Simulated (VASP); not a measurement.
# DyN (Pm-3m) in VASP: a series of runs

The runs below take DyN through single point, with r2SCAN+U.

Program: VASP 6.6.1. These are calculated values, not measurements. Logs are shortened: lines on timing, memory, paths and dates and some standing lists are left out, and cuts for length are marked.

### 1 The structure

The structure is cubic, space group Pm-3m (No. 221). The conventional cell has a = 2.962 Å, b = 2.962 Å, c = 2.962 Å, α = 90.00°, β = 90.00°, γ = 90.00°. Dy (site symmetry m-3m) is surrounded by 8 N at 2.57 Å. N (site symmetry m-3m) is surrounded by 8 Dy at 2.57 Å.

The cell comes from a database or a generator and needn't be the stable form of this composition.

### 2 Single point, r2SCAN+U, collinear spin, antiferromagnetic start

Input file INCAR:

```
PREC = Accurate ; ENCUT = 520
EDIFF = 1E-7 ; ISMEAR = 0
SIGMA = 0.05 ; LREAL = F
LASPH = T ; NELM = 100
ALGO = Normal ; ISIF = 2
LWAVE = F ; LCHARG = F
ISPIN = 2 ; MAGMOM = 5 -5 0 0
LORBIT = 11 ; LMAXMIX = 6
LDAU = T ; LDAUTYPE = 2
LDAUL = 3 -1 ; LDAUU = 6 0
LDAUJ = 0 0 ; LDAUPRINT = 1
METAGGA = R2SCAN ; LMIXTAU = T
```

Input file KPOINTS:

```
regular mesh
0
Gamma
  5 5 6
```

Input file POSCAR:

```
DyN
1.0
    2.9623967600      2.9623967600      0.0000000000
   -2.9623967600      2.9623967600      0.0000000000
    0.0000000000      0.0000000000      2.9623967600
Dy N
2 2
Direct
    0.0000000000      0.0000000000      0.0000000000
    0.5000000000      0.5000000000      0.0000000000
    0.5000000000      0.0000000000      0.5000000000
    0.0000000000      0.5000000000      0.5000000000
```

Potentials or basis: VASP PAW PBE potentials, release 64 (Dy, N).

Launch:

```sh
$ cat potpaw_PBE.64/Dy/POTCAR potpaw_PBE.64/N/POTCAR > POTCAR
$ mpirun -np 1 vasp_std > vasp.out
```

OUTCAR:

```text
PREC = Accurate
   ENCUT = 520
   EDIFF = 1E-7
   ISMEAR = 0
   LREAL = F
   LASPH = T
   NELM = 100
   ISIF = 2
   ISPIN = 2
   LORBIT = 11
   METAGGA = R2SCAN

 ion  position               nearest neighbor table
   1  0.000  0.000  0.000-   3 2.57   4 2.57   3 2.57   4 2.57   4 2.57   4 2.57   3 2.57   3 2.57
                             2 2.96   2 2.96   2 2.96   2 2.96
   2  0.500  0.500  0.000-   3 2.57   4 2.57   3 2.57   4 2.57   3 2.57   3 2.57   4 2.57   4 2.57
                             1 2.96   1 2.96   1 2.96   1 2.96
   3  0.500  0.000  0.500-   1 2.57   2 2.57   1 2.57   2 2.57   2 2.57   2 2.57   1 2.57   1 2.57

   4  0.000  0.500  0.500-   1 2.57   2 2.57   1 2.57   2 2.57   1 2.57   1 2.57   2 2.57   2 2.57

  LATTYP: Found a simple tetragonal cell.
 ALAT       =     4.1894616751
 C/A-ratio  =     0.7071067812

  Lattice vectors:

 A1 = (   2.9623967600,   2.9623967600,   0.0000000000)
 A2 = (  -2.9623967600,   2.9623967600,   0.0000000000)
 A3 = (   0.0000000000,   0.0000000000,   2.9623967600)

Analysis of symmetry for initial positions (statically):
=====================================================================
 Subroutine PRICEL returns following result:

  LATTYP: Found a simple cubic cell.
 ALAT       =     2.9623967600
[... 12 lines left out ...]
 Subroutine GETGRP returns: Found 16 space group operations
 (whereof 16 operations were pure point group operations)
 out of a pool of 16 trial point group operations.

The static configuration has the point symmetry D_4h.

Analysis of symmetry for dynamics (positions and initial velocities):
=====================================================================
 Subroutine PRICEL returns following result:

  LATTYP: Found a simple cubic cell.
 ALAT       =     2.9623967600
[... 12 lines left out ...]
 Subroutine GETGRP returns: Found 16 space group operations
 (whereof 16 operations were pure point group operations)
 out of a pool of 16 trial point group operations.

The dynamic configuration has the point symmetry D_4h.

Analysis of structural, dynamic, and magnetic symmetry:
=====================================================================
 Subroutine PRICEL returns following result:

  LATTYP: Found a simple cubic cell.
 ALAT       =     2.9623967600
[... 12 lines left out ...]
 Subroutine GETGRP returns: Found 16 space group operations
 (whereof 16 operations were pure point group operations)
 out of a pool of 16 trial point group operations.

The overall configuration has the point symmetry D_4h.

 Subroutine INISYM returns: Found 16 space group operations
 (whereof 16 operations are pure point group operations),
 and found     2 'primitive' translations

----------------------------------------------------------------------------------------

                                     Primitive cell

  volume of cell :      25.9974

  direct lattice vectors                    reciprocal lattice vectors
[... 183 lines left out ...]
 -0.0000 -0.0000  0.0000 -0.0000 -0.0000  0.0062 -0.0000
  0.0000  0.0000 -0.0000  0.0000 -0.4479 -0.0000  0.2950

spin component  2

  1.0004  0.0000 -0.0012 -0.0000 -0.0000  0.0000 -0.0000
  0.0000  1.0128  0.0000  0.0000 -0.0000 -0.0000 -0.0000
 -0.0012  0.0000  0.9998  0.0000  0.0000 -0.0000  0.0000
 -0.0000  0.0000  0.0000  0.9997 -0.0000 -0.0000 -0.0000
 -0.0000 -0.0000  0.0000 -0.0000  0.9998  0.0000  0.0012
  0.0000 -0.0000 -0.0000 -0.0000  0.0000  1.0012  0.0000
 -0.0000 -0.0000  0.0000 -0.0000  0.0012  0.0000  1.0004

 occupancies and eigenvectors

  o =  0.0062  v = -0.0000 -0.0000  0.0000 -0.0000 -0.0000 -1.0000 -0.0000  0.0000  0.0000  0.0000  0.0000  0.0000  0.0000  0.0000      0.0000  0.0000  0.0000  0.0000  0.0000  0.0000  0.0000  0.0000  0.0000  0.0000  0.0000  0.0000  0.0000  0.0000
  o =  0.0068  v = -0.0000  0.0000  0.0000  1.0000  0.0000 -0.0000  0.0000  0.0000  0.0000  0.0000  0.0000  0.0000  0.0000  0.0000      0.0000  0.0000  0.0000  0.0000  0.0000  0.0000  0.0000  0.0000  0.0000  0.0000  0.0000  0.0000  0.0000  0.0000
  o =  0.0077  v =  0.0007  0.0000 -0.0004  0.0000 -0.5400  0.0000 -0.8417  0.0000  0.0000  0.0000  0.0000  0.0000  0.0000  0.0000      0.0000  0.0000  0.0000  0.0000  0.0000  0.0000  0.0000  0.0000  0.0000  0.0000  0.0000  0.0000  0.0000  0.0000
  o =  0.0077  v = -0.8417 -0.0000  0.5400 -0.0000 -0.0004  0.0000 -0.0007  0.0000  0.0000  0.0000  0.0000  0.0000  0.0000  0.0000      0.0000  0.0000  0.0000  0.0000  0.0000  0.0000  0.0000  0.0000  0.0000  0.0000  0.0000  0.0000  0.0000  0.0000
  o =  0.0440  v = -0.0000  1.0000  0.0000 -0.0000  0.0000 -0.0000  0.0000  0.0000  0.0000  0.0000  0.0000  0.0000  0.0000  0.0000      0.0000  0.0000  0.0000  0.0000  0.0000  0.0000  0.0000  0.0000  0.0000  0.0000  0.0000  0.0000  0.0000  0.0000
  o =  0.9931  v =  0.0000 -0.0000  0.0000  0.0000 -0.8417  0.0000  0.5400  0.0000  0.0000  0.0000  0.0000  0.0000  0.0000  0.0000      0.0000  0.0000  0.0000  0.0000  0.0000  0.0000  0.0000  0.0000  0.0000  0.0000  0.0000  0.0000  0.0000  0.0000
  o =  0.9931  v =  0.5400  0.0000  0.8417  0.0000  0.0000 -0.0000 -0.0000  0.0000  0.0000  0.0000  0.0000  0.0000  0.0000  0.0000      0.0000  0.0000  0.0000  0.0000  0.0000  0.0000  0.0000  0.0000  0.0000  0.0000  0.0000  0.0000  0.0000  0.0000
  o =  0.9989  v =  0.0000  0.0000  0.0000  0.0000  0.0000  0.0000  0.0000 -0.6154  0.0000 -0.7882 -0.0000 -0.0000  0.0000 -0.0000      0.0000  0.0000  0.0000  0.0000  0.0000  0.0000  0.0000  0.0000  0.0000  0.0000  0.0000  0.0000  0.0000  0.0000
  o =  0.9989  v =  0.0000  0.0000  0.0000  0.0000  0.0000  0.0000  0.0000  0.0000  0.0000  0.0000  0.0000 -0.7882 -0.0000  0.6154      0.0000  0.0000  0.0000  0.0000  0.0000  0.0000  0.0000  0.0000  0.0000  0.0000  0.0000  0.0000  0.0000  0.0000
  o =  0.9997  v =  0.0000  0.0000  0.0000  0.0000  0.0000  0.0000  0.0000  0.0000 -0.0000  0.0000 -1.0000 -0.0000  0.0000  0.0000      0.0000  0.0000  0.0000  0.0000  0.0000  0.0000  0.0000  0.0000  0.0000  0.0000  0.0000  0.0000  0.0000  0.0000
  o =  1.0012  v =  0.0000  0.0000  0.0000  0.0000  0.0000  0.0000  0.0000  0.0000  0.0000 -0.0000 -0.0000  0.0000 -1.0000  0.0000      0.0000  0.0000  0.0000  0.0000  0.0000  0.0000  0.0000  0.0000  0.0000  0.0000  0.0000  0.0000  0.0000  0.0000
  o =  1.0013  v =  0.0000  0.0000  0.0000  0.0000  0.0000  0.0000  0.0000 -0.7882 -0.0000  0.6154  0.0000  0.0000 -0.0000  0.0000      0.0000  0.0000  0.0000  0.0000  0.0000  0.0000  0.0000  0.0000  0.0000  0.0000  0.0000  0.0000  0.0000  0.0000
  o =  1.0013  v =  0.0000  0.0000  0.0000  0.0000  0.0000  0.0000  0.0000  0.0000 -0.0000  0.0000  0.0000 -0.6154 -0.0000 -0.7882      0.0000  0.0000  0.0000  0.0000  0.0000  0.0000  0.0000  0.0000  0.0000  0.0000  0.0000  0.0000  0.0000  0.0000
  o =  1.0128  v =  0.0000  0.0000  0.0000  0.0000  0.0000  0.0000  0.0000  0.0000  1.0000  0.0000 -0.0000  0.0000  0.0000 -0.0000      0.0000  0.0000  0.0000  0.0000  0.0000  0.0000  0.0000  0.0000  0.0000  0.0000  0.0000  0.0000  0.0000  0.0000

 number of electron      50.0000009 magnetization       0.0000000

 Free energy of the ion-electron system (eV)
  ---------------------------------------------------
  ext. energy  EPLUGINS =         0.00000000
  ---------------------------------------------------
  free energy    TOTEN  =       -97.49194821 eV

  energy without entropy =      -97.49040046  energy(sigma->0) =      -97.49117433

 E-fermi :   5.1254     XC(G=0): -13.5238

 val. band max:        5.1215100077   @ k =   0.2000   0.2000   0.0000
 cond. band min:       5.1305939948   @ k =   0.4000   0.4000   0.5000
 fundamental gap:      0.0090839871
 Fermi energy:         5.1253929792

 spin component 1

 k-point     1 :       0.0000    0.0000    0.0000
  band No.  band energies     occupation
      1     -44.2321      1.00000
      2     -41.4740      1.00000
      3     -19.6271      1.00000
      4     -19.6271      1.00000
      5     -18.1913      1.00000
      6     -17.2447      1.00000
[... 781 lines left out ...]
     29       8.7818      0.00000
     30       8.7968      0.00000
 Fermi energy:         5.1253929792

 spin component 2

 k-point     1 :       0.0000    0.0000    0.0000
  band No.  band energies     occupation
      1     -44.2321      1.00000
      2     -41.4740      1.00000
      3     -19.6271      1.00000
      4     -19.6271      1.00000
      5     -18.1913      1.00000
      6     -17.2447      1.00000
[... 781 lines left out ...]
     29       8.7818      0.00000
     30       8.7968      0.00000

------------------------ aborting loop because EDIFF is reached ----------------------------------------

  FORCE on cell =-STRESS in cart. coord.  units (eV):
  Direction    XX          YY          ZZ          XY          YZ          ZX
  --------------------------------------------------------------------------------------
  -------------------------------------------------------------------------------------
  Total        1.0262522      1.0262522      0.6504839      0.0000000      0.0000000     -0.0000000
  in kB       31.6231421     31.6231421     20.0441408      0.0000000      0.0000000     -0.0000000
  external PRESSURE =      27.7634750 kB  Pullay stress =       0.0000000 kB

 VOLUME and BASIS-vectors are now :
 -----------------------------------------------------------------------------
  energy-cutoff  :      520.00
  volume of cell :       51.99
      direct lattice vectors                 reciprocal lattice vectors
     2.962396760  2.962396760  0.000000000     0.168782253  0.168782253  0.000000000
    -2.962396760  2.962396760  0.000000000    -0.168782253  0.168782253  0.000000000
     0.000000000  0.000000000  2.962396760     0.000000000  0.000000000  0.337564506

 POSITION                                       TOTAL-FORCE (eV/Angst)
 -----------------------------------------------------------------------------------
      0.00000      0.00000      0.00000         0.000000      0.000000      0.000000
      0.00000      2.96240      0.00000        -0.000000     -0.000000     -0.000000
      1.48120      1.48120      1.48120         0.000000      0.000000      0.000000
     -1.48120      1.48120      1.48120         0.000000      0.000000     -0.000000
 -----------------------------------------------------------------------------------
    total drift:                                0.000000     -0.000000     -0.000000

  FREE ENERGIE OF THE ION-ELECTRON SYSTEM (eV)
  ---------------------------------------------------
  free  energy   TOTEN  =       -97.4919482052 eV

  energy  without entropy=      -97.4904004576  energy(sigma->0) =      -97.49117433

 total charge

# of ion       s       p       d       f       tot
--------------------------------------------------
    1        2.111   5.886   0.673   9.061  17.731
    2        2.111   5.886   0.673   9.061  17.731
    3        1.245   2.433   0.000   0.000   3.678
    4        1.245   2.433   0.000   0.000   3.678
--------------------------------------------------
tot          6.712  16.638   1.347  18.122  42.818

 magnetization (x)

# of ion       s       p       d       f       tot
--------------------------------------------------
    1        0.008  -0.088   0.048   4.952   4.920
    2       -0.008   0.088  -0.048  -4.952  -4.920
    3        0.000   0.000   0.000   0.000   0.000
    4        0.000   0.000   0.000   0.000   0.000
--------------------------------------------------
tot          0.000   0.000   0.000   0.000   0.000
```

It took 13 min on 1 thread of Intel Xeon Platinum 8488C (Sapphire Rapids), shared host; peak memory 0.26 GiB.

Results:

```
Free energy                                           : -97.4919 eV
Pressure                                              : 2.8 GPa
Band gap on the k mesh                                : none (metal or under the smearing width)
Net moment                                            : 0.00 μB per cell
Site moments                                          : Dy +4.92, -4.92; N +0.00 μB
Valence electrons inside the program's atomic spheres : Dy 17.73; N 3.68
```

Levels at points of the mesh, in eV from the Fermi level:
Spin up:
```tsv
k point	band 21	band 22	band 23	band 24	band 25	band 26	band 27	band 28	band 29	band 30
(0.00, 0.00, 0.00)	-2.02	-0.42	-0.37	0.06	0.14	0.21	0.21	1.29	3.19	3.58
(0.00, 0.00, 0.50)	-5.15	-4.27	-4.27	-1.35	-1.35	0.80	2.87	3.59	3.59	4.55
```
Spin down:
```
           k point  band 21  band 22  band 23  band 24  band 25  band 26  band 27  band 28  band 29  band 30
(0.00, 0.00, 0.00)    -2.02    -0.42    -0.37     0.06     0.14     0.21     0.21     1.29     3.19     3.58
(0.00, 0.00, 0.50)    -5.15    -4.27    -4.27    -1.35    -1.35     0.80     2.87     3.59     3.59     4.55
```

Eigenvalues of the final occupation matrices:
| site | spin | trace | eigenvalues |
| --- | --- | --- | --- |
| site 1 f | 1 | 7.01 | 1.00 1.00 1.00 1.00 1.00 1.00 1.01 |
| site 1 f | 2 | 2.06 | 0.01 0.01 0.01 0.01 0.04 0.99 0.99 |
| site 2 f | 1 | 2.06 | 0.01 0.01 0.01 0.01 0.04 0.99 0.99 |
| site 2 f | 2 | 7.01 | 1.00 1.00 1.00 1.00 1.00 1.00 1.01 |

Caveat: the magnetic or orbital state may not be the lowest; the PAW data sets were made with another functional, which shifts forces and pressure a little; spin-orbit coupling is left out, which moves the levels of the heavy elements.

(Part 1 of 3 ends here.)
